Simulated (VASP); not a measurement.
VASP runs on CuZn (CsCl type) share one base input (PBE GGA, plane waves, VASP's PBE PAW potentials (set 64)) and change the settings named in each case.

KPOINTS:
```
Automatic mesh
0
Gamma
11 11 11
0 0 0
```

### INCAR
```
! general
SYSTEM   =  CuZn
PREC     =  Accurate
ENCUT    =  400   ! plane-wave cut-off (eV)
LREAL    =  .FALSE.   ! projection in real space or not
LASPH    =  .TRUE.

! electronic loop
EDIFF    =  1E-6
NELM     =  100   ! most electronic steps
ALGO     =  Normal   ! blocked Davidson
LMAXMIX  =  4   ! l cut-off of mixed one-centre charges

! smearing
ISMEAR   =  1
SIGMA    =  0.1

! functional
GGA      =  PE   ! PBE

! ions
ISIF     =  2

! output
LWAVE    =  .FALSE.
LCHARG   =  .FALSE.
```

File POSCAR:
```
CuZn
1
    2.9500000000     0.0000000000     0.0000000000
    0.0000000000     2.9500000000     0.0000000000
    0.0000000000     0.0000000000     2.9500000000
Zn Cu
1 1
Direct
  0.5000000000   0.5000000000   0.5000000000
  0.0000000000   0.0000000000   0.0000000000
```

POTCAR, in this order: Zn Cu (PBE.64 set). Program: vasp_std.

| change | E(σ→0) (eV/atom) |
|---|---|
| base run | -2.5073 |
| ISMEAR = 0, NELECT = 22.5, SIGMA = 0.05 | -3.7755 |
| ISMEAR = 0, NELECT = 22.9, SIGMA = 0.05 | -2.7736 |
| ISMEAR = 0, NELECT = 22.98, SIGMA = 0.05 | -2.5612 |
| ISMEAR = 0, NELECT = 23.02, SIGMA = 0.05 | (withheld) |
| ISMEAR = 0, NELECT = 23.1, SIGMA = 0.05 | (withheld) |
| ISMEAR = 0, NELECT = 23.5, SIGMA = 0.05 | -0.9986 |

**Question.** What belongs in the gaps?

**Answer.** 
- ISMEAR = 0, NELECT = 23.02, SIGMA = 0.05, E(σ→0) (eV/atom): -2.4530
- ISMEAR = 0, NELECT = 23.1, SIGMA = 0.05, E(σ→0) (eV/atom): -2.2280

Charged cells carry a uniform compensating background. Their energies depend on the zero chosen for the average potential, so the slope with electron count is no ionisation energy or electron affinity.

Left out are runs that ran out of time, are held back, or changed the cell or the kind of run, fixed moments of cells without a moment, rows past the twelfth, gaps on odd meshes, pressures of charged cells and columns that move by less than the noise.

The compound is CuZn in the CsCl type structure. The cell was not relaxed at this level. The electron count is odd and the run is not spin-polarised, which forces a metal.
